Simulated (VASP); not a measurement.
Level of theory: PBE GGA, VASP's PBE PAW potentials (set 64) (plane waves; VASP).

A VASP calculation is set up with these files.

INCAR:
```
SYSTEM = MnPd
PREC = Accurate; ENCUT = 400; LREAL = Auto
LASPH = .TRUE.
EDIFF = 1E-6; NELM = 100; ALGO = Normal
LMAXMIX = 4
ISMEAR = 0; SIGMA = 0.05
GGA = PE
ISPIN = 2
ISIF = 2
LWAVE = .FALSE.; LCHARG = .FALSE.; LORBIT = 11
```

### KPOINTS
```
Automatic mesh
0
Gamma
6 6 6
0 0 0
```

File POSCAR:
```
MnPd
1
    6.2299046113     0.0000000000     0.0000000000
    0.0000000000     6.2299046113     0.0000000000
    0.0000000000     0.0000000000     6.2299046113
Mn Pd
8 8
Direct
  0.0000000000   0.0000000000   0.0000000000
  0.0000000000   0.0000000000   0.5000000000
  0.0000000000   0.5000000000   0.0000000000
  0.0000000000   0.5000000000   0.5000000000
  0.5000000000   0.0000000000   0.0000000000
  0.5000000000   0.0000000000   0.5000000000
  0.5000000000   0.5000000000   0.0000000000
  0.5000000000   0.5000000000   0.5000000000
  0.2500000000   0.2500000000   0.2500000000
  0.2500000000   0.2500000000   0.7500000000
  0.2500000000   0.7500000000   0.2500000000
  0.2500000000   0.7500000000   0.7500000000
  0.7500000000   0.2500000000   0.2500000000
  0.7500000000   0.2500000000   0.7500000000
  0.7500000000   0.7500000000   0.2500000000
  0.7500000000   0.7500000000   0.7500000000
```

POTCAR, in this order: Mn_pv Pd (PBE.64 set). Program: vasp_std. The INCAR's MAGMOM line is left out here: it sets an antiferromagnetic start, with opposite moments on nearest Mn neighbours and none on Pd.

Output of the run:

OUTCAR:
```
 ion  position               nearest neighbor table
   1  0.000  0.000  0.000-   9 2.70  10 2.70  11 2.70  12 2.70  13 2.70  14 2.70  15 2.70  16 2.70
                             5 3.11   2 3.11   3 3.11   2 3.11   3 3.11   5 3.11
   2  0.000  0.000  0.500-   9 2.70  10 2.70  11 2.70  12 2.70  13 2.70  14 2.70  15 2.70  16 2.70
                             6 3.11   1 3.11   4 3.11   1 3.11   4 3.11   6 3.11
   3  0.000  0.500  0.000-   9 2.70  10 2.70  11 2.70  12 2.70  13 2.70  14 2.70  15 2.70  16 2.70
                             7 3.11   1 3.11   4 3.11   4 3.11   1 3.11   7 3.11
   4  0.000  0.500  0.500-   9 2.70  10 2.70  11 2.70  12 2.70  13 2.70  14 2.70  15 2.70  16 2.70
                             8 3.11   2 3.11   3 3.11   3 3.11   2 3.11   8 3.11
   5  0.500  0.000  0.000-   9 2.70  10 2.70  11 2.70  12 2.70  13 2.70  14 2.70  15 2.70  16 2.70
                             7 3.11   1 3.11   6 3.11   6 3.11   7 3.11   1 3.11
   6  0.500  0.000  0.500-   9 2.70  10 2.70  11 2.70  12 2.70  13 2.70  14 2.70  15 2.70  16 2.70
                             8 3.11   2 3.11   5 3.11   5 3.11   8 3.11   2 3.11
   7  0.500  0.500  0.000-   9 2.70  10 2.70  11 2.70  12 2.70  13 2.70  14 2.70  15 2.70  16 2.70
                             8 3.11   3 3.11   5 3.11   8 3.11   5 3.11   3 3.11
   8  0.500  0.500  0.500-   9 2.70  10 2.70  11 2.70  12 2.70  13 2.70  14 2.70  15 2.70  16 2.70
                             7 3.11   4 3.11   6 3.11   7 3.11   6 3.11   4 3.11
   9  0.250  0.250  0.250-   1 2.70   2 2.70   3 2.70   4 2.70   5 2.70   6 2.70   7 2.70   8 2.70
                            10 3.11  11 3.11  13 3.11  10 3.11  11 3.11  13 3.11
  10  0.250  0.250  0.750-   1 2.70   2 2.70   3 2.70   4 2.70   5 2.70   6 2.70   7 2.70   8 2.70
                             9 3.11  12 3.11  14 3.11   9 3.11  12 3.11  14 3.11
  11  0.250  0.750  0.250-   1 2.70   2 2.70   3 2.70   4 2.70   5 2.70   6 2.70   7 2.70   8 2.70
                             9 3.11  12 3.11  15 3.11  12 3.11   9 3.11  15 3.11
  12  0.250  0.750  0.750-   1 2.70   2 2.70   3 2.70   4 2.70   5 2.70   6 2.70   7 2.70   8 2.70
                            10 3.11  11 3.11  16 3.11  11 3.11  10 3.11  16 3.11
  13  0.750  0.250  0.250-   1 2.70   2 2.70   3 2.70   4 2.70   5 2.70   6 2.70   7 2.70   8 2.70
                             9 3.11  14 3.11  15 3.11  14 3.11  15 3.11   9 3.11
  14  0.750  0.250  0.750-   1 2.70   2 2.70   3 2.70   4 2.70   5 2.70   6 2.70   7 2.70   8 2.70
                            10 3.11  13 3.11  16 3.11  13 3.11  16 3.11  10 3.11
  15  0.750  0.750  0.250-   1 2.70   2 2.70   3 2.70   4 2.70   5 2.70   6 2.70   7 2.70   8 2.70
                            11 3.11  13 3.11  16 3.11  16 3.11  13 3.11  11 3.11
  16  0.750  0.750  0.750-   1 2.70   2 2.70   3 2.70   4 2.70   5 2.70   6 2.70   7 2.70   8 2.70
                            12 3.11  14 3.11  15 3.11  15 3.11  14 3.11  12 3.11
  LATTYP: Found a simple cubic cell.
 ALAT       =     6.2299046113
 Subroutine PRICEL returns following result:
  LATTYP: Found a simple cubic cell.
 ALAT       =     3.1149523056
 Subroutine GETGRP returns: Found 48 space group operations
The static configuration has the point symmetry O_h .
The dynamic configuration has the point symmetry O_h .
The overall configuration has the point symmetry O_h .
 Subroutine INISYM returns: Found 48 space group operations
 Subroutine IBZKPT returns following result:
 Found     20 irreducible k-points:

 Following reciprocal coordinates:
            Coordinates               Weight
  0.000000  0.000000  0.000000      1.000000
  0.166667  0.000000  0.000000      6.000000
  0.333333  0.000000  0.000000      6.000000
  0.500000  0.000000  0.000000      3.000000
  0.166667  0.166667  0.000000     12.000000
  0.333333  0.166667  0.000000     24.000000
  0.500000  0.166667  0.000000     12.000000
  0.333333  0.333333  0.000000     12.000000
  0.500000  0.333333  0.000000     12.000000
  0.500000  0.500000  0.000000      3.000000
  0.166667  0.166667  0.166667      8.000000
  0.333333  0.166667  0.166667     24.000000
  0.500000  0.166667  0.166667     12.000000
  0.333333  0.333333  0.166667     24.000000
  0.500000  0.333333  0.166667     24.000000
  0.500000  0.500000  0.166667      6.000000
  0.333333  0.333333  0.333333      8.000000
  0.500000  0.333333  0.333333     12.000000
  0.500000  0.500000  0.333333      6.000000
  0.500000  0.500000  0.500000      1.000000
   k-points           NKPTS =     20   k-points in BZ     NKDIM =     20   number of bands    NBANDS=    110
   number of dos      NEDOS =    301   number of ions     NIONS =     16
   total plane-waves  NPLWV =  74088
   dimension x,y,z NGX =    42 NGY =   42 NGZ =   42
   dimension x,y,z NGXF=    84 NGYF=   84 NGZF=   84
   ions per type =               8   8
   PREC   = accura    normal or accurate (medium, high low for compatibility)
...
```

### OSZICAR
```
       N       E                     dE             d eps       ncg     rms          rms(c)
DAV:   1     0.199763187771E+04    0.19976E+04   -0.84707E+04 10000   0.165E+03
DAV:   2     0.829586999022E+02   -0.19147E+04   -0.18341E+04  8818   0.499E+02
DAV:   3    -0.112286875129E+03   -0.19525E+03   -0.18048E+03 11722   0.150E+02
DAV:   4    -0.127670037899E+03   -0.15383E+02   -0.14332E+02 10892   0.371E+01
DAV:   5    -0.128220600422E+03   -0.55056E+00   -0.54330E+00 10620   0.707E+00    0.357E+01
DAV:   6    -0.135541163902E+03   -0.73206E+01   -0.20867E+02 11872   0.760E+01    0.627E+01
DAV:   7    -0.116158348857E+03    0.19383E+02   -0.11560E+02 12080   0.693E+01    0.181E+01
DAV:   8    -0.117016581619E+03   -0.85823E+00   -0.96133E+00 11092   0.134E+01    0.949E+00
DAV:   9    -0.116974618057E+03    0.41964E-01   -0.19570E+00 11356   0.780E+00    0.514E+00
DAV:  10    -0.116974309058E+03    0.30900E-03   -0.29655E-01  9794   0.258E+00    0.271E+00
DAV:  11    -0.116986329376E+03   -0.12020E-01   -0.53900E-02 10336   0.112E+00    0.596E-01
DAV:  12    -0.116986622560E+03   -0.29318E-03   -0.54744E-03 11632   0.410E-01    0.172E-01
DAV:  13    -0.116986569978E+03    0.52582E-04   -0.67215E-04 10272   0.117E-01    0.752E-02
DAV:  14    -0.116986545352E+03    0.24625E-04   -0.19390E-04 10328   0.527E-02    0.428E-02
DAV:  15    -0.116986545619E+03   -0.26704E-06   -0.33591E-05 10756   0.337E-02    0.140E-02
DAV:  16    -0.116986545672E+03   -0.52361E-07   -0.81306E-06  9088   0.119E-02
   1 F= -.11698655E+03 E0= -.11697208E+03  d E =-.289354E-01  mag=     0.0000
```

File OUTCAR:
```
------------------------ aborting loop because EDIFF is reached ----------------------------------------
  FORCE on cell =-STRESS in cart. coord.  units (eV):
  Direction    XX          YY          ZZ          XY          YZ          ZX
  --------------------------------------------------------------------------------------
  Total       -2.3139841     -2.3139841     -2.3139841     -0.0000000      0.0000000     -0.0000000
  in kB      -15.3329869    -15.3329869    -15.3329869     -0.0000000      0.0000000     -0.0000000
  external PRESSURE =     -15.3329869 kB  Pullay stress =       0.0000000 kB
  volume of cell :      241.79
      direct lattice vectors                 reciprocal lattice vectors
     6.229904611  0.000000000  0.000000000     0.160516101  0.000000000  0.000000000
     0.000000000  6.229904611  0.000000000     0.000000000  0.160516101  0.000000000
     0.000000000  0.000000000  6.229904611     0.000000000  0.000000000  0.160516101
  FREE ENERGIE OF THE ION-ELECTRON SYSTEM (eV)
  ---------------------------------------------------
  free  energy   TOTEN  =      -116.9865456718 eV

  energy  without entropy=     -116.9576102887  energy(sigma->0) =     -116.97207798

 total charge

# of ion       s       p       d       tot
------------------------------------------
    1        0.319   6.227   4.902  11.447
    2        0.319   6.227   4.902  11.447
    3        0.319   6.227   4.902  11.447
    4        0.319   6.227   4.902  11.447
    5        0.319   6.227   4.902  11.447
    6        0.319   6.227   4.902  11.447
    7        0.319   6.227   4.902  11.447
    8        0.319   6.227   4.902  11.447
    9        0.519   0.472   8.516   9.507
   10        0.519   0.472   8.516   9.507
   11        0.519   0.472   8.516   9.507
   12        0.519   0.472   8.516   9.507
   13        0.519   0.472   8.516   9.507
   14        0.519   0.472   8.516   9.507
   15        0.519   0.472   8.516   9.507
   16        0.519   0.472   8.516   9.507
--------------------------------------------------
tot          6.704  53.588 107.344 167.636

 magnetization (x)

# of ion       s       p       d       tot
------------------------------------------
    1        0.043   0.031   3.839   3.914
    2       -0.043  -0.031  -3.839  -3.914
    3       -0.043  -0.031  -3.839  -3.914
    4        0.043   0.031   3.839   3.914
    5       -0.043  -0.031  -3.839  -3.914
    6        0.043   0.031   3.839   3.914
    7        0.043   0.031   3.839   3.914
    8       -0.043  -0.031  -3.839  -3.914
    9        0.000   0.000   0.000   0.000
   10        0.000   0.000   0.000   0.000
   11        0.000   0.000   0.000   0.000
   12        0.000   0.000   0.000   0.000
   13        0.000   0.000   0.000   0.000
   14        0.000   0.000   0.000   0.000
   15        0.000   0.000   0.000   0.000
   16        0.000   0.000   0.000   0.000
--------------------------------------------------
tot          0.000   0.000   0.000   0.000
```
(Selected blocks of OUTCAR.)

The run has a spin-polarised start.

The structure comes from a computed database's MnPd entry (Pm-3m); how it stands against other phases isn't given here. The cell is held fixed and isn't at equilibrium for this magnetic order, as the pressure of about -15 kB shows.
